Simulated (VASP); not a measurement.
Calculation: LDA (Ceperley-Alder, Perdew-Zunger), VASP's LDA PAW potentials (set 64) (plane waves; VASP 6.6.1).

The input files of a VASP run:

POSCAR:
```
MgSe
1
    0.0000000000     2.6918840216     2.6918840216
    2.6918840216     0.0000000000     2.6918840216
    2.6918840216     2.6918840216     0.0000000000
Mg Se
1 1
Direct
  0.0000000000   0.0000000000   0.0000000000
  0.5000000000   0.5000000000   0.5000000000
```

**KPOINTS**
```
Automatic mesh
0
gamma
8 8 8
0 0 0
```

INCAR:
```
SYSTEM = MgSe
PREC = Accurate
ENCUT = 520
EDIFF = 1E-6
NELM = 100
ALGO = Normal
LREAL = .FALSE.
LASPH = .TRUE.
ISMEAR = 0
SIGMA = 0.05
LMAXMIX = 4
LWAVE = .FALSE.
LCHARG = .FALSE.
IBRION = 2
ISIF = 3
NSW = 60
EDIFFG = -0.01
```

POTCAR, in this order: Mg Se (LDA.64 set). Program: vasp_std.

The resulting files:

### OSZICAR
```
       N       E                     dE             d eps       ncg     rms          rms(c)
DAV:   1     0.256745025427E+02    0.25675E+02   -0.36420E+03   464   0.810E+02
DAV:   2    -0.777810713786E+01   -0.33453E+02   -0.32310E+02   608   0.104E+02
DAV:   3    -0.892745042040E+01   -0.11493E+01   -0.11493E+01   568   0.266E+01
DAV:   4    -0.893119038766E+01   -0.37400E-02   -0.37400E-02   696   0.173E+00
DAV:   5    -0.893119408230E+01   -0.36946E-05   -0.36946E-05   624   0.427E-02    0.314E+00
DAV:   6    -0.865471970740E+01    0.27647E+00   -0.58357E-01   504   0.354E+00    0.198E+00
DAV:   7    -0.860481487938E+01    0.49905E-01   -0.21559E-01   600   0.222E+00    0.953E-01
DAV:   8    -0.860142665385E+01    0.33882E-02   -0.78000E-03   544   0.585E-01    0.208E-01
DAV:   9    -0.860136457756E+01    0.62076E-04   -0.17379E-04   584   0.853E-02    0.119E-01
DAV:  10    -0.860135380662E+01    0.10771E-04   -0.83786E-05   576   0.462E-02    0.242E-02
DAV:  11    -0.860135341850E+01    0.38812E-06   -0.15231E-06   480   0.865E-03
   1 F= -.86013534E+01 E0= -.86013534E+01  d E =-.860135E+01
```

OUTCAR:
```
------------------------ aborting loop because EDIFF is reached ----------------------------------------
  FORCE on cell =-STRESS in cart. coord.  units (eV):
  Direction    XX          YY          ZZ          XY          YZ          ZX
  --------------------------------------------------------------------------------------
  Total       -0.0025995     -0.0025995     -0.0025995      0.0000000     -0.0000000      0.0000000
  in kB       -0.1067562     -0.1067562     -0.1067562      0.0000000     -0.0000000      0.0000000
  external PRESSURE =      -0.1067562 kB  Pullay stress =       0.0000000 kB
  volume of cell :       39.01
      direct lattice vectors                 reciprocal lattice vectors
     0.000000000  2.691884022  2.691884022    -0.185743515  0.185743515  0.185743515
     2.691884022  0.000000000  2.691884022     0.185743515 -0.185743515  0.185743515
     2.691884022  2.691884022  0.000000000     0.185743515  0.185743515 -0.185743515
 POSITION                                       TOTAL-FORCE (eV/Angst)
 -----------------------------------------------------------------------------------
      0.00000      0.00000      0.00000        -0.000000     -0.000000     -0.000000
      2.69188      2.69188      2.69188         0.000000      0.000000      0.000000
 -----------------------------------------------------------------------------------
    total drift:                                0.000000      0.000000      0.000000
  FREE ENERGIE OF THE ION-ELECTRON SYSTEM (eV)
  ---------------------------------------------------
  free  energy   TOTEN  =        -8.6013534185 eV

  energy  without entropy=       -8.6013534185  energy(sigma->0) =       -8.60135342

 reached required accuracy - stopping structural energy minimisation
```
(Selected blocks of OUTCAR.)

File OUTCAR:
```
 val. band max:        3.4974690954   @ k =   0.0000   0.0000   0.0000

 cond. band min:       5.2071754195   @ k =   0.5000   0.5000   0.0000


 Fermi energy:         3.7318215227

 k-point     1 :       0.0000    0.0000    0.0000
  band No.  band energies     occupation
      1      -9.6838      2.00000
      2       3.4975      2.00000
      3       3.4975      2.00000
      4       3.4975      2.00000
      5       6.1522      0.00000
      6      10.8417      0.00000
      7      10.8417      0.00000
      8      10.8417      0.00000

 k-point     2 :       0.1250    0.0000    0.0000
  band No.  band energies     occupation
      1      -9.5419      2.00000
      2       2.2220      2.00000
      3       3.3881      2.00000
      4       3.3881      2.00000
      5       7.1287      0.00000
      6      10.5473      0.00000
      7      11.0841      0.00000
      8      11.0841      0.00000

 k-point     3 :       0.2500    0.0000    0.0000
  band No.  band energies     occupation
      1      -9.1593      2.00000
      2       0.3408      2.00000
      3       3.1527      2.00000
      4       3.1527      2.00000
      5       7.6060      0.00000
      6      10.5281      0.00000
      7      10.5281      0.00000
      8      11.3612      0.00000

 k-point     4 :       0.3750    0.0000    0.0000
  band No.  band energies     occupation
      1      -8.6966      2.00000
      2      -1.1277      2.00000
      3       2.9486      2.00000
      4       2.9486      2.00000
      5       7.3728      0.00000
      6       9.7982      0.00000
      7       9.7982      0.00000
      8      12.3220      0.00000

 k-point     5 :       0.5000    0.0000    0.0000
  band No.  band energies     occupation
      1      -8.4693      2.00000
      2      -1.7030      2.00000
      3       2.8712      2.00000
      4       2.8712      2.00000
      5       7.2503      0.00000
      6       9.5381      0.00000
      7       9.5381      0.00000
...
```

The compound is MgSe in the rock salt structure. It was relaxed first. The start is the result of an earlier pass.
